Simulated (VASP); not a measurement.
TeOs:

```
Te Os
1.0
     3.28149    0.00000    0.00000
     0.00000    3.28149    0.00000
     0.00000    0.00000    3.42942
Te Os
1 1
Direct
  0.50000 0.50000 0.50000
  0.00000 0.00000 0.00000
```

The cell was built by a generator and needn't be a form met in nature.

The cell isn't the ideal one: species swapped into the VRu type (P4/mmm, No. 123).

| Property | Result |
| --- | --- |
| Program | VASP 6.6.1 |
| Task | relaxation of cell and atoms |
| Functional | PBE |
| Potentials or basis | VASP PAW PBE potentials, release 64 (Te, Os) |
| Cutoff | 600 eV |
| k mesh | 6 × 6 × 6 |
| Occupations | gaussian, width 0.1 eV |
| Spin | no spin polarisation |

At the start: pressure -0.2 GPa; volume 18.46 Å³/atom.

**Question.** How do energy, volume and symmetry change on relaxing?

**Answer.** Over 13 steps the energy falls by 2.9 meV/atom and the volume is 18.40 Å³/atom (-0.3 %); space group P4/mmm (No. 123, to 0.05 Å).

The path:
```csv
step,energy change (eV),largest force (eV/Å),pressure (GPa),volume (Å³)
1,0.0000,0.0000,-0.21,36.93
2,-0.0005,0.0000,0.35,36.80
3,-0.0005,0.0000,0.69,36.72
4,-0.0007,0.0000,0.69,36.72
5,-0.0013,0.0000,0.68,36.72
6,-0.0024,0.0000,0.65,36.72
7,-0.0045,0.0000,0.63,36.70
8,-0.0026,0.0000,0.59,36.64
9,-0.0053,0.0000,0.61,36.69
10,-0.0054,0.0000,0.59,36.67
11,-0.0055,0.0000,0.59,36.68
12,-0.0056,0.0000,-0.38,36.88
13,-0.0057,0.0000,0.03,36.80
```

Final structure:
```
Te Os
1.0
     3.21913    0.00000    0.00000
     0.00000    3.21913    0.00000
     0.00000    0.00000    3.55135
Te Os
1 1
Direct
  0.50000 0.50000 0.50000
  0.00000 0.00000 0.00000
```

Run time: the PBE cell relaxation behind this (2 atoms in its input) took 86 s of wall time on one MPI rank of AMD EPYC 9R45 (Zen 5). The command was `mpirun -np 1 vasp_std > vasp.out`. The host was shared with other jobs, which can slow a run.
